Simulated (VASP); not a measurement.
Data:

```
CELL_PARAMETERS angstrom
     11.56740     0.00000     0.00000
      0.00000    11.56740     0.00000
      0.00000     0.00000    11.56740
ATOMIC_POSITIONS crystal
  Ge 0.50000 0.00000 0.00000
  Ge 0.62500 0.12500 0.12500
  Ge 0.75000 0.25000 0.00000
  Ge 0.87500 0.37500 0.12500
  Ge 0.75000 0.00000 0.25000
  Ge 0.87500 0.12500 0.37500
  Ge 0.00000 0.00000 0.00000
  Ge 0.12500 0.12500 0.12500
  Ge 0.25000 0.25000 0.00000
  Ge 0.37500 0.37500 0.12500
  Ge 0.50000 0.50000 0.00000
  Ge 0.62500 0.62500 0.12500
  Ge 0.75000 0.75000 0.00000
  Ge 0.87500 0.87500 0.12500
  Ge 0.25000 0.00000 0.25000
  Ge 0.37500 0.12500 0.37500
  Ge 0.50000 0.25000 0.25000
  Ge 0.62541 0.37913 0.37851
  Ge 0.75000 0.50000 0.25000
  Ge 0.87500 0.62500 0.37500
  Ge 0.50000 0.00000 0.50000
  Ge 0.62500 0.12500 0.62500
  Ge 0.75000 0.25000 0.50000
  Ge 0.87500 0.37500 0.62500
  Ge 0.75000 0.00000 0.75000
  Ge 0.87500 0.12500 0.87500
  Ge 0.00000 0.50000 0.00000
  Ge 0.12500 0.62500 0.12500
  Ge 0.25000 0.75000 0.00000
  Ge 0.37500 0.87500 0.12500
  Ge 0.00000 0.25000 0.25000
  Ge 0.12500 0.37500 0.37500
  Ge 0.25000 0.50000 0.25000
  Ge 0.37594 0.62669 0.37536
  Ge 0.50000 0.75000 0.25000
  Ge 0.62500 0.87500 0.37500
  Ge 0.00000 0.00000 0.50000
  Ge 0.12500 0.12500 0.62500
  Ge 0.25000 0.25000 0.50000
  Ge 0.37607 0.37914 0.62646
  Ge 0.62290 0.62138 0.62654
  Ge 0.75000 0.75000 0.50000
  Ge 0.87500 0.87500 0.62500
  Ge 0.25000 0.00000 0.75000
  Ge 0.37500 0.12500 0.87500
  Ge 0.50000 0.25000 0.75000
  Ge 0.62500 0.37500 0.87500
  Ge 0.75000 0.50000 0.75000
  Ge 0.87500 0.62500 0.87500
  Ge 0.00000 0.75000 0.25000
  Ge 0.12500 0.87500 0.37500
  Ge 0.00000 0.50000 0.50000
  Ge 0.12500 0.62500 0.62500
  Ge 0.25000 0.75000 0.50000
  Ge 0.37500 0.87500 0.62500
  Ge 0.00000 0.25000 0.75000
  Ge 0.12500 0.37500 0.87500
  Ge 0.25000 0.50000 0.75000
  Ge 0.37500 0.62500 0.87500
  Ge 0.50000 0.75000 0.75000
  Ge 0.62500 0.87500 0.87500
  Ge 0.00000 0.75000 0.75000
  Ge 0.12500 0.87500 0.87500
  Sb 0.49953 0.49756 0.50341
```
Cell charge +1.

Calculation: PBE GGA, VASP's PBE PAW potentials (set 64) (plane waves; VASP 6.6.1). Run with PREC = Normal, LREAL = Auto, ISYM = 0, NELECT = 256.0, EDIFF = 1E-5, 400 eV cut-off, 1×1×1 Γ-centred mesh, Gaussian smearing of 0.050 eV, potentials Ge Sb.

The cell is charged, with a uniform compensating background. The supercell is sampled at Γ alone, which is coarse: total energies, pressure and levels can be off, energies of defects by several tenths of an eV.

Problem. The ions are relaxed. Give the cell that the relaxation ends in.

Solution. 
```
CELL_PARAMETERS angstrom
     11.56740     0.00000     0.00000
      0.00000    11.56740     0.00000
      0.00000     0.00000    11.56740
ATOMIC_POSITIONS crystal
  Ge 0.50081 0.99952 0.99975
  Ge 0.62494 0.12547 0.12570
  Ge 0.75117 0.24863 0.99953
  Ge 0.87480 0.37536 0.12540
  Ge 0.75117 0.99900 0.24906
  Ge 0.87489 0.12535 0.37512
  Ge 0.00072 0.99899 0.99912
  Ge 0.12432 0.12570 0.12556
  Ge 0.25062 0.24878 0.99902
  Ge 0.37417 0.37570 0.12508
  Ge 0.50076 0.49887 0.99928
  Ge 0.62441 0.62611 0.12461
  Ge 0.75105 0.74930 0.99862
  Ge 0.87429 0.87570 0.12552
  Ge 0.25061 0.99902 0.24900
  Ge 0.37415 0.12531 0.37575
  Ge 0.49966 0.24714 0.24733
  Ge 0.63245 0.36842 0.36827
  Ge 0.75310 0.50077 0.24690
  Ge 0.87523 0.62613 0.37572
  Ge 0.50075 0.99914 0.49904
  Ge 0.62431 0.12496 0.62578
  Ge 0.75320 0.24677 0.50063
  Ge 0.87535 0.37562 0.62601
  Ge 0.75087 0.99873 0.74928
  Ge 0.87426 0.12558 0.87565
  Ge 0.00064 0.49929 0.99981
  Ge 0.12379 0.62641 0.12555
  Ge 0.25038 0.74945 0.99954
  Ge 0.37378 0.87673 0.12532
  Ge 0.00082 0.24883 0.24888
  Ge 0.12346 0.37580 0.37570
  Ge 0.24867 0.49797 0.24712
  Ge 0.36602 0.63466 0.36739
  Ge 0.50214 0.75155 0.24673
  Ge 0.62437 0.87676 0.37581
  Ge 0.00061 0.99938 0.49937
  Ge 0.12375 0.12532 0.62633
  Ge 0.24844 0.24686 0.49820
  Ge 0.36534 0.36736 0.63511
  Ge 0.63317 0.63461 0.63531
  Ge 0.75304 0.75132 0.49819
  Ge 0.87474 0.87660 0.62613
  Ge 0.25052 0.99907 0.74950
  Ge 0.37376 0.12522 0.87651
  Ge 0.50202 0.24656 0.75173
  Ge 0.62435 0.37556 0.87696
  Ge 0.75335 0.49751 0.75198
  Ge 0.87503 0.62631 0.87645
  Ge 0.00107 0.74944 0.24897
  Ge 0.12329 0.87704 0.37532
  Ge 0.00073 0.49890 0.49905
  Ge 0.12317 0.62593 0.62560
  Ge 0.24818 0.75178 0.50033
  Ge 0.37426 0.87685 0.62575
  Ge 0.00114 0.24865 0.74960
  Ge 0.12316 0.37545 0.87705
  Ge 0.24781 0.50059 0.75218
  Ge 0.37414 0.62599 0.87703
  Ge 0.49948 0.75184 0.75213
  Ge 0.62461 0.87706 0.87686
  Ge 0.00044 0.74931 0.74921
  Ge 0.12401 0.87586 0.87577
  Sb 0.50010 0.50004 0.50107
```
Cell charge +1.

Problem. How much energy does the relaxation gain?

Solution. The energy (σ→0) changes by -14.5 meV/atom, in 12 ionic steps.

| step | E(σ→0) (eV) | max force (eV/Å) | pressure (GPa) | volume (Å³) |
|---|---|---|---|---|
| 1 | -281.0926 | 2.594 | 2.10 | 1547.77 |
| 2 | -281.7131 | 0.891 | 1.88 | 1547.77 |
| 3 | -281.8088 | 0.596 | 1.84 | 1547.77 |
| 4 | -281.9054 | 0.268 | 1.78 | 1547.77 |
| 5 | -281.9313 | 0.202 | 1.74 | 1547.77 |
| 6 | -281.9775 | 0.165 | 1.67 | 1547.77 |
| 7 | -281.9941 | 0.147 | 1.66 | 1547.77 |
| 8 | -282.0114 | 0.082 | 1.70 | 1547.77 |
| 9 | -282.0128 | 0.071 | 1.71 | 1547.77 |
| 10 | -282.0169 | 0.047 | 1.72 | 1547.77 |
| 11 | -282.0170 | 0.049 | 1.73 | 1547.77 |
| 12 | -282.0187 | 0.021 | 1.73 | 1547.77 |

The cell is a supercell with a defect, built from Ge (diamond): Sb_Ge, charge +1. The run is not spin-polarised, so no state with unpaired spins was tried.
